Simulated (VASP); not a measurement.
Level of theory: PBEsol GGA, VASP's PBE PAW potentials (set 64) (plane waves; VASP 6.6.1).

Input for VASP

### KPOINTS
```
Automatic mesh
0
Gamma
6 6 6
0 0 0
```

### INCAR
```
ENCUT = 520
LWAVE = T
ISIF = 2
ALGO = Normal   # blocked Davidson
NELM = 100
SYSTEM = BaTiO3
LORBIT = 11
LREAL = F   # projection in real space or not
SIGMA = 0.05
PREC = Accurate
ISMEAR = 0
LCHARG = F
LMAXMIX = 4   # l cut-off of mixed one-centre charges
LASPH = T
EDIFF = 1E-6   # SCF stop (eV)
GGA = PS
```

**KPOINTS_OPT**
```
k-points along high-symmetry lines
15
Line-mode
Reciprocal
  0.000000   0.000000   0.000000 ! GAMMA
  0.500000   0.500000   0.000000 ! S

  0.000000   0.000000   0.000000 ! GAMMA
  0.000000   0.000000   0.500000 ! Z

  0.000000   0.000000   0.000000 ! GAMMA
  0.500000   0.000000   0.000000 ! X

  0.000000   0.000000   0.000000 ! GAMMA
  0.000000   0.500000   0.000000 ! Y

  0.000000   0.000000   0.000000 ! GAMMA
  0.500000   0.000000   0.500000 ! U

  0.000000   0.000000   0.000000 ! GAMMA
  0.000000   0.500000   0.500000 ! T

  0.500000   0.500000   0.000000 ! S
  0.500000   0.500000   0.500000 ! R

  0.000000   0.000000   0.500000 ! Z
  0.500000   0.500000   0.500000 ! R
```

POSCAR:
```
BaTiO3
1
    4.0874242482     0.0000000000     0.0000000000
    0.0000000000     4.0877104187     0.0000000000
    0.0000000000     0.0000000000     3.9336700346
Ba Ti O
1 1 3
Direct
  0.0000000000   0.0000000000   0.9999890742
  0.5000000000   0.5000000000   0.5097714065
  0.5000000000   0.5000000000   0.9849351215
  0.0000000000   0.5000000000   0.4908860165
  0.5000000000   0.0000000000   0.4907943815
```

POTCAR, in this order: Ba_sv Ti_sv O (PBE.64 set). Program: vasp_std.

The run wrote:

**OSZICAR**
```
       N       E                     dE             d eps       ncg     rms          rms(c)
DAV:   1     0.453938819570E+03    0.45394E+03   -0.21338E+04  3072   0.180E+03
DAV:   2    -0.342482959258E+01   -0.45736E+03   -0.45015E+03  3784   0.485E+02
DAV:   3    -0.501071002185E+02   -0.46682E+02   -0.44649E+02  4504   0.146E+02
DAV:   4    -0.521959996241E+02   -0.20889E+01   -0.20876E+01  4536   0.284E+01
DAV:   5    -0.522626266001E+02   -0.66627E-01   -0.66624E-01  4176   0.369E+00    0.228E+01
DAV:   6    -0.421685406955E+02    0.10094E+02   -0.71178E+01  4688   0.750E+01    0.102E+01
DAV:   7    -0.420967009876E+02    0.71840E-01   -0.12045E+01  3872   0.249E+01    0.641E+00
DAV:   8    -0.419077522008E+02    0.18895E+00   -0.14936E+00  4128   0.117E+01    0.241E+00
DAV:   9    -0.419136487731E+02   -0.58966E-02   -0.20094E-01  3688   0.320E+00    0.109E+00
DAV:  10    -0.419046250342E+02    0.90237E-02   -0.84743E-02  4208   0.267E+00    0.474E-01
DAV:  11    -0.419022983662E+02    0.23267E-02   -0.21952E-02  4448   0.106E+00    0.123E-01
DAV:  12    -0.419020551031E+02    0.24326E-03   -0.17251E-03  3680   0.385E-01    0.397E-02
DAV:  13    -0.419021545266E+02   -0.99424E-04   -0.10585E-03  4136   0.292E-01    0.853E-02
DAV:  14    -0.419020421219E+02    0.11240E-03   -0.56259E-04  4056   0.180E-01    0.614E-03
DAV:  15    -0.419020435932E+02   -0.14714E-05   -0.16692E-05  3576   0.288E-02    0.501E-03
DAV:  16    -0.419020443365E+02   -0.74325E-06   -0.37414E-06  3016   0.160E-02
   1 F= -.41902044E+02 E0= -.41902044E+02  d E =-.698344E-30
       N       E                     dE             ncg
       N       E                     dE             ncg
```

OUTCAR:
```
------------------------ aborting loop because EDIFF is reached ----------------------------------------
  FORCE on cell =-STRESS in cart. coord.  units (eV):
  Direction    XX          YY          ZZ          XY          YZ          ZX
  --------------------------------------------------------------------------------------
  Total       -3.3083370     -3.3134307      0.1038196      0.0000000      0.0000000      0.0000000
  in kB      -80.6478057    -80.7719763      2.5308247      0.0000000      0.0000000      0.0000000
  external PRESSURE =     -52.9629858 kB  Pullay stress =       0.0000000 kB
  volume of cell :       65.72
      direct lattice vectors                 reciprocal lattice vectors
     4.087424248  0.000000000  0.000000000     0.244652852  0.000000000  0.000000000
     0.000000000  4.087710419  0.000000000     0.000000000  0.244635725  0.000000000
     0.000000000  0.000000000  3.933670035     0.000000000  0.000000000  0.254215527
 POSITION                                       TOTAL-FORCE (eV/Angst)
 -----------------------------------------------------------------------------------
      0.00000      0.00000      3.93363         0.000000      0.000000     -0.003087
      2.04371      2.04386      2.00527         0.000000      0.000000     -0.000167
      2.04371      2.04386      3.87441         0.000000      0.000000      0.003134
      0.00000      2.04386      1.93098         0.000000      0.000000     -0.000930
      2.04371      0.00000      1.93062         0.000000      0.000000      0.001050
 -----------------------------------------------------------------------------------
    total drift:                                0.000000      0.000000     -0.000512
  FREE ENERGIE OF THE ION-ELECTRON SYSTEM (eV)
  ---------------------------------------------------
  free  energy   TOTEN  =       -41.9020443365 eV

  energy  without entropy=      -41.9020443365  energy(sigma->0) =      -41.90204434

 total charge

# of ion       s       p       d       tot
------------------------------------------
    1        2.001   5.630   0.321   7.952
    2        2.209   6.263   1.708  10.180
    3        1.564   3.450   0.000   5.014
    4        1.556   3.428   0.000   4.984
    5        1.556   3.428   0.000   4.984
--------------------------------------------------
tot          8.886  22.198   2.029  33.114
```
(Selected blocks of OUTCAR.)

### OUTCAR
```
 val. band max:        3.5123992017   @ k =   0.5000   0.5000   0.5000

 cond. band min:       5.1525450972   @ k =   0.0000   0.0000   0.0000


 Fermi energy:         3.9034402655

 k-point     1 :       0.0000    0.0000    0.0000
  band No.  band energies     occupation
      1     -52.9081      2.00000
      2     -29.2624      2.00000
      3     -29.2139      2.00000
      4     -29.2138      2.00000
      5     -21.3221      2.00000
      6     -13.3247      2.00000
      7     -12.6129      2.00000
      8     -12.4512      2.00000
      9      -6.5395      2.00000
     10      -6.5393      2.00000
     11      -6.3993      2.00000
     12       1.1320      2.00000
     13       1.1320      2.00000
     14       1.2199      2.00000
     15       2.3152      2.00000
     16       2.3155      2.00000
     17       2.5333      2.00000
     18       3.2583      2.00000
     19       3.2588      2.00000
     20       3.2924      2.00000
     21       5.1525      0.00000
     22       5.3658      0.00000
     23       5.3662      0.00000
     24       7.2015      0.00000

 k-point     2 :       0.1667    0.0000    0.0000
  band No.  band energies     occupation
      1     -52.9080      2.00000
      2     -29.2620      2.00000
      3     -29.2240      2.00000
      4     -29.2134      2.00000
      5     -21.2979      2.00000
      6     -13.3615      2.00000
      7     -12.5842      2.00000
      8     -12.4395      2.00000
      9      -6.5048      2.00000
     10      -6.4273      2.00000
     11      -6.3647      2.00000
     12       0.7678      2.00000
     13       1.0219      2.00000
     14       1.1670      2.00000
     15       2.0243      2.00000
     16       2.1309      2.00000
     17       2.3061      2.00000
     18       2.6854      2.00000
     19       3.0602      2.00000
     20       3.1547      2.00000
     21       5.3917      0.00000
     22       5.6487      0.00000
     23       5.7479      0.00000
     24       7.4086      0.00000
...
```

Unless said otherwise, spin-orbit coupling is left out, though it shifts the bands of the heavy elements here.

The compound is BaTiO3 in the tetragonal perovskite structure. This is a bulk cell held at an in-plane strain of +3 % and +3 %, as in a film. Symmetry keeps its polar shifts along z. Tensile strain favours in-plane shifts, which this structure leaves out, so it need not be the ground state at this strain.
